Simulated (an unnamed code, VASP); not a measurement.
# Cross-check of AlB107N108 (regrown after partial melting: BN, (100)) between VASP and the unnamed code, part 2 of 2

Wanted: the spread between two codes on one cell, functional and k mesh. Of the first pair: The structure shown is the start of the unnamed-code relaxation below; VASP solves that cell, so the two are compared at the walk's first step.

VASP 6.6.1 and the unnamed code.

So far: The structure; the unnamed code: relaxation, PBE.

## (3) VASP: single point, PBE, start cell, pair 1

Level of this step: PBE; plane waves and PAW (B, N, Al) (VASP).

The same cell, functional, mesh and smearing now go to VASP, with its own data sets.

Lines of VASP's logs that name or quote its potential files are left out.

Contents of INCAR:

```
SYSTEM = AlB107N108
PREC = Accurate
ENCUT = 520
EDIFF = 1E-06
NELM = 120
ISMEAR = 0
SIGMA = 0.05
LREAL = Auto
ALGO = Normal
GGA = PE
NBANDS = 583
LORBIT = 11
LWAVE = .FALSE.
LCHARG = .FALSE.
ISIF = 2
LASPH = .TRUE.
GGA_COMPAT = .FALSE.
EFERMI = MIDGAP
```

Contents of POSCAR:

```
AlB107N108
1.0
   11.0220000000      0.0000000000      0.0000000000
    0.0000000000     11.0220000000      0.0000000000
    0.0000000000      0.0000000000     10.9123500000
B N Al
107 108 1
Direct
    0.3295590637      0.1242333515      0.1839658735
    0.3296225730      0.2907367084      0.3506760689
    0.4961712938      0.1241970604      0.3506577410
    0.4962075848      0.2909000181      0.1838742342
[... 2 atom lines left out ...]
    0.4963164580      0.4575666848      0.3505844296
[... 6 atom lines left out ...]
    0.6629105426      0.2908727999      0.3505386099
[... 22 atom lines left out ...]
    0.3294411178      0.1242696425      0.5174229199
    0.3293322446      0.2910996189      0.6839315088
    0.4959807657      0.1244783161      0.6840139842
[... 3 atom lines left out ...]
    0.4959989113      0.2911903466      0.8504859173
    0.3294501905      0.4576029759      0.5172121495
[... 1 atom line left out ...]
    0.4960261296      0.4577209218      0.6838215416
    0.4961077844      0.6242787153      0.5172121495
[... 7 atom lines left out ...]
    0.4960442751      0.9576211214      0.5173862642
[... 4 atom lines left out ...]
    0.6627925966      0.1242968608      0.5173496085
    0.6628016694      0.2911268372      0.6839315088
[... 1 atom line left out ...]
    0.8295136999      0.2909726003      0.5172488053
[... 4 atom lines left out ...]
    0.6628923970      0.4576937035      0.5171571660
[... 18 atom lines left out ...]
    0.1627744511      0.2909090909      0.5172854610
[... 20 atom lines left out ...]
    0.4129105426      0.2075576120      0.2673759548
    0.4129014698      0.3742605698      0.4338662158
    0.5795409182      0.2075939031      0.4339761829
    0.5795862820      0.3742605698      0.2672110040
    0.4129559064      0.5408002177      0.2672201680
[... 1 atom line left out ...]
    0.5795681365      0.5409272364      0.4338478879
[... 2 atom lines left out ...]
    0.4127835239      0.0409272364      0.4340769862
[... 1 atom line left out ...]
    0.5793957539      0.0409090909      0.2672384958
    0.7461622210      0.2075303938      0.2671835123
    0.7461985121      0.3742514970      0.4338662158
[... 7 atom lines left out ...]
    0.7460896389      0.0409544547      0.4339395272
[... 4 atom lines left out ...]
    0.2461712938      0.2075122482      0.4340220026
    0.2462801669      0.3740791145      0.2673667908
[... 8 atom lines left out ...]
    0.4127563056      0.2077209218      0.6006497226
    0.4126020686      0.3744783161      0.7672407868
    0.5793866812      0.2078479405      0.7672224590
    0.5795227726      0.3744329523      0.6005305915
[... 4 atom lines left out ...]
    0.4127200145      0.5409816730      0.6005305915
[... 1 atom line left out ...]
    0.5793140991      0.5410270368      0.7672499507
[... 6 atom lines left out ...]
    0.4126292869      0.0410179641      0.7672774425
[... 1 atom line left out ...]
    0.5793776084      0.0409998185      0.6006955422
[... 4 atom lines left out ...]
    0.7461168572      0.2077118490      0.6006313947
    0.7461077844      0.3744964616      0.7673415900
[... 6 atom lines left out ...]
    0.7460714934      0.5410088913      0.6005764111
[... 17 atom lines left out ...]
    0.2459989113      0.2077299946      0.7672591147
    0.2460624206      0.3743694429      0.6005489193
[... 20 atom lines left out ...]
    0.4962257304      0.2910270368      0.5172854610
```

Contents of KPOINTS:

```
Automatic mesh
0
Gamma
1 1 1
0 0 0
```

Potentials, in the order of the species: B, N and Al (PBE family, release 64).

Run with:

```sh
export OMP_NUM_THREADS=4
mpirun -np 1 vasp_gam
```

Numbers of over 12 decimals in the logs are rounded to 6 here.

The log of the run:

```text
[banner, memory and clock lines left out]
running    1 mpi-ranks, on    1 nodes
[...]
Offloading initialized ...    1 GPUs detected
[...]
LDA part: xc-table for (Slater+PW92), standard interpolation
 POSCAR, INCAR and KPOINTS ok, starting setup
[...]
entering main loop
       N       E                     dE             d eps       ncg     rms          rms(c)
DAV:   1     0.693750375041E+04    0.69375E+04   -0.52383E+05  1166   0.154E+03
DAV:   2    -0.139603394422E+04   -0.83335E+04   -0.79367E+04  1485   0.396E+02
DAV:   3    -0.196538358919E+04   -0.56935E+03   -0.56470E+03  1460   0.106E+02
DAV:   4    -0.197612394430E+04   -0.10740E+02   -0.10700E+02  1436   0.149E+01
[...]
DAV:  14    -0.187439425994E+04   -0.23137E-04   -0.16399E-04  1388   0.193E-02    0.194E-02
DAV:  15    -0.187439426041E+04   -0.47315E-06   -0.13507E-05  1412   0.549E-03    0.183E-02
DAV:  16    -0.187439426107E+04   -0.65892E-06   -0.13326E-06   804   0.171E-03
   1 F= -.18743943E+04 E0= -.18743943E+04  d E =0.000000E+00
```

Hardware: 1 × NVIDIA H100 80GB HBM3 (shared with other runs) with 1 MPI rank × 4 threads of AMD EPYC 7R13 (Zen 3), shared host.

OUTCAR, selected parts (step 3):

```text
  FREE ENERGIE OF THE ION-ELECTRON SYSTEM (eV)
  ---------------------------------------------------
  free  energy   TOTEN  =     -1874.3942610672 eV

  energy  without entropy=    -1874.3942610672  energy(sigma->0) =    -1874.39426107
```

The run ends at a pressure of -7.45 GPa, with forces up to 10 eV/Å.

## (4) Differences

Known differences besides the potentials themselves: the cutoff is 420 eV in the unnamed code and 520 eV in VASP (PREC = Accurate, projectors in real space). Total energies have different zeros and are not compared.

Forces on 7 of the 216 atoms, those with the largest forces and the largest differences (eV/Å; atoms numbered as in POSCAR):

| atom | unnamed code x, y, z | VASP x, y, z |
| --- | --- | --- |
| B2 | -0.168, 0.300, -0.145 | -0.172, 0.303, -0.147 |
| B7 | -0.288, 0.148, -0.155 | -0.290, 0.151, -0.159 |
| B60 | 0.141, -0.140, -0.301 | 0.142, -0.140, -0.303 |
| N109 | -5.819, 5.804, -5.676 | -5.914, 5.900, -5.769 |
| N110 | 5.789, -5.805, -5.688 | 5.884, -5.900, -5.781 |
| N144 | -5.800, -5.782, 5.670 | -5.892, -5.876, 5.764 |
| N147 | 5.807, 5.815, 5.712 | 5.897, 5.906, 5.802 |

The forces differ by 13 meV/Å r.m.s., which is 1.6 % of the r.m.s. force of 0.799 eV/Å (both taken over all components).

## (5) the unnamed code: relaxation, PBE

This run makes the geometry at which the two programs are then compared.

The structure compared here is the end of the unnamed-code relaxation.

This is the run of step 2 again, met here at its other cell.

## (6) VASP: single point, PBE, relaxed atoms in a fixed cell, pair 2

The same cell, functional, mesh and smearing now go to VASP, with its own data sets.

INCAR is that of step 3.

Contents of POSCAR:

```
AlB107N108
1.0
   11.0220000000      0.0000000000      0.0000000000
    0.0000000000     11.0220000000      0.0000000000
    0.0000000000      0.0000000000     10.9123500000
B N Al
107 108 1
Direct
    0.3293000000      0.1242100000      0.1837600000
    0.3262800000      0.2929100000      0.3476100000
    0.4980000000      0.1211900000      0.3476100000
    0.4960700000      0.2909800000      0.1836000000
[... 2 atom lines left out ...]
    0.4941400000      0.4607700000      0.3476100000
[... 6 atom lines left out ...]
    0.6658600000      0.2890500000      0.3476100000
[... 22 atom lines left out ...]
    0.3262800000      0.1211900000      0.5191400000
    0.3262800000      0.2890500000      0.6869300000
    0.4941400000      0.1212000000      0.6869200000
[... 3 atom lines left out ...]
    0.4960700000      0.2909800000      0.8509400000
    0.3262800000      0.4607700000      0.5154000000
[... 1 atom line left out ...]
    0.4980000000      0.4607700000      0.6869300000
    0.4960700000      0.6247600000      0.5172700000
[... 7 atom lines left out ...]
    0.4960700000      0.9572000000      0.5172700000
[... 4 atom lines left out ...]
    0.6658600000      0.1211900000      0.5154000000
    0.6658600000      0.2929100000      0.6869300000
[... 1 atom line left out ...]
    0.8298500000      0.2909800000      0.5172700000
[... 4 atom lines left out ...]
    0.6658600000      0.4607700000      0.5191300000
[... 18 atom lines left out ...]
    0.1622900000      0.2909800000      0.5172700000
[... 20 atom lines left out ...]
    0.4128200000      0.2077400000      0.2668800000
    0.4025600000      0.3844900000      0.4240400000
    0.5895800000      0.1974700000      0.4240400000
    0.5793200000      0.3742300000      0.2668800000
    0.4123700000      0.5434400000      0.2648400000
[... 1 atom line left out ...]
    0.5793500000      0.5415600000      0.4339800000
[... 2 atom lines left out ...]
    0.4127900000      0.0404100000      0.4339800000
[... 1 atom line left out ...]
    0.5797700000      0.0385200000      0.2648400000
    0.7485300000      0.2072800000      0.2648400000
    0.7466400000      0.3742600000      0.4339800000
[... 7 atom lines left out ...]
    0.7485200000      0.0385300000      0.4335800000
[... 4 atom lines left out ...]
    0.2454900000      0.2077000000      0.4339800000
    0.2436100000      0.3746800000      0.2648400000
[... 8 atom lines left out ...]
    0.4025600000      0.1974700000      0.6105000000
    0.4128200000      0.3742300000      0.7676600000
    0.5793100000      0.2077400000      0.7676600000
    0.5895800000      0.3844900000      0.6105000000
[... 4 atom lines left out ...]
    0.4127900000      0.5415600000      0.6005600000
[... 1 atom line left out ...]
    0.5797700000      0.5434400000      0.7697000000
[... 6 atom lines left out ...]
    0.4123700000      0.0385200000      0.7697000000
[... 1 atom line left out ...]
    0.5793500000      0.0404100000      0.6005600000
[... 4 atom lines left out ...]
    0.7466400000      0.2077000000      0.6005600000
    0.7485300000      0.3746800000      0.7697000000
[... 6 atom lines left out ...]
    0.7485200000      0.5434300000      0.6009600000
[... 17 atom lines left out ...]
    0.2436100000      0.2072800000      0.7697000000
    0.2454900000      0.3742600000      0.6005600000
[... 20 atom lines left out ...]
    0.4960700000      0.2909800000      0.5172700000
```

KPOINTS is that of step 3.

The log of the run:

```text
[... set-up lines as in an earlier step ...]
 entering main loop
       N       E                     dE             d eps       ncg     rms          rms(c)
DAV:   1     0.693449617814E+04    0.69345E+04   -0.52380E+05  1166   0.154E+03
DAV:   2    -0.139481219689E+04   -0.83293E+04   -0.79340E+04  1493   0.396E+02
DAV:   3    -0.196777790379E+04   -0.57297E+03   -0.56831E+03  1460   0.106E+02
DAV:   4    -0.197848964041E+04   -0.10712E+02   -0.10671E+02  1428   0.149E+01
[...]
DAV:  14    -0.187797184661E+04   -0.43184E-05   -0.62953E-05  1420   0.116E-02    0.205E-02
DAV:  15    -0.187797184887E+04   -0.22637E-05   -0.28632E-06  1052   0.268E-03    0.146E-02
DAV:  16    -0.187797184908E+04   -0.21350E-06   -0.15381E-06   948   0.214E-03
   1 F= -.18779718E+04 E0= -.18779718E+04  d E =0.000000E+00
```

Parts of OUTCAR (step 6):

```text
  FREE ENERGIE OF THE ION-ELECTRON SYSTEM (eV)
  ---------------------------------------------------
  free  energy   TOTEN  =     -1877.9718490839 eV

  energy  without entropy=    -1877.9718490839  energy(sigma->0) =    -1877.97184908
```

The run ends at a pressure of -8.26 GPa, with forces up to 0.017 eV/Å.

## (7) Differences

Compared:

| quantity | unnamed code | VASP | difference |
| --- | --- | --- | --- |
| gap on the k mesh (eV) | 4.225 | 4.214 | +0.011 |

The largest component of a force difference here is 9 meV/Å. A gap on the mesh is an upper bound, since the band edges may lie between its points.

## (8) Summary of results

```json
{
 "r.m.s. force difference (single point, PBE, start cell, pair 1)": "1.6 % of the r.m.s. force",
 "difference in gap on the k mesh (single point, PBE, relaxed atoms in a fixed cell, pair 2)": "0.011 eV"
}
```

The r.m.s. force difference is 1.6 % of the r.m.s. force (single point, PBE, start cell, pair 1), within the 3 % picked in this series as the mark of a large difference. Such differences can come from data sets, numerical settings and the points named under the comparisons, not from the functional's error against experiment.

[Lines on the potential files, build, host, timing and source positions are cut from VASP's logs without a mark.]

[Logs are printed without paths, hosts, clocks, repeated set-up lines and the standing remarks that a program may print on its own settings, such as how far it seeks lower states.]

[Hosts, paths, dates, database ids (printed as entryN), source tags and the programs' standing remarks are cut or masked in the printed files.]

[VASP runs that did not converge can be left out without a line of their own.]
